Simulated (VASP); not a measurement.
Calculation: PBEsol GGA, VASP's PBE PAW potentials (set 64) (plane waves; VASP). For the first row: Run with 400 eV cut-off, 11×11×3 Γ-centred mesh, tetrahedra with Blöchl corrections, potentials Ge_d Se.

```json
[
 {"system": "GeSe2 (relaxed from the 2H-MoS2 structure, space group P6_3/mmc)", "energy (eV/atom)": "-4.1975"},
 {"system": "Ge (diamond)", "energy (eV/atom)": "-4.9367"},
 {"system": "Se (trig)", "energy (eV/atom)": "-3.8532"}
]
```

The GeSe2 cell is hypothetical: real GeSe2 has tetrahedrally coordinated Ge, so this energy doesn't tell the compound's stability. The references are the elements' solids at the same level; no temperature or zero-point terms are added. Without a dispersion term in the relaxation, distances and binding between the weakly bound layers, chains or molecules are unreliable, and so is what depends on them.

**Question.** What is the formation energy per atom of GeSe2 in this hypothetical 2H-MoS2-type structure?

**Answer.** The references average (2×(-4.9367) + 4×(-3.8532))/6 = -4.2144 eV, so the formation energy is -4.1975 − (-4.2144) = 0.017 eV/atom.
